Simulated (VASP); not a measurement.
```xyz
2
Lattice="0.0000 2.2326 2.2326 2.2326 0.0000 2.2326 2.2326 2.2326 0.0000" Properties=species:S:1:pos:R:3 pbc="T T T"
Ta     0.0000     0.0000     0.0000
C      2.2326     2.2326     2.2326
```

Method: LDA (Ceperley-Alder, Perdew-Zunger), VASP's LDA PAW potentials (set 64) (plane waves; VASP 6.6.1). Numerical set-up: 520 eV cut-off, 14×14×14 Γ-centred mesh, first-order Methfessel-Paxton smearing of 0.10 eV, potentials Ta_pv C.

Give the stress tensor in GPa (positive for a compressed cell).

```
-9.94   0.00   0.00
 0.00  -9.94   0.00
 0.00   0.00  -9.94
```
The pressure is its mean diagonal, -9.94 GPa.

The compound is TaC in the rock salt structure. This cell is one point of a volume scan, at 1.03 of the reference volume. The electron count is odd and the run is not spin-polarised, which forces a metal.
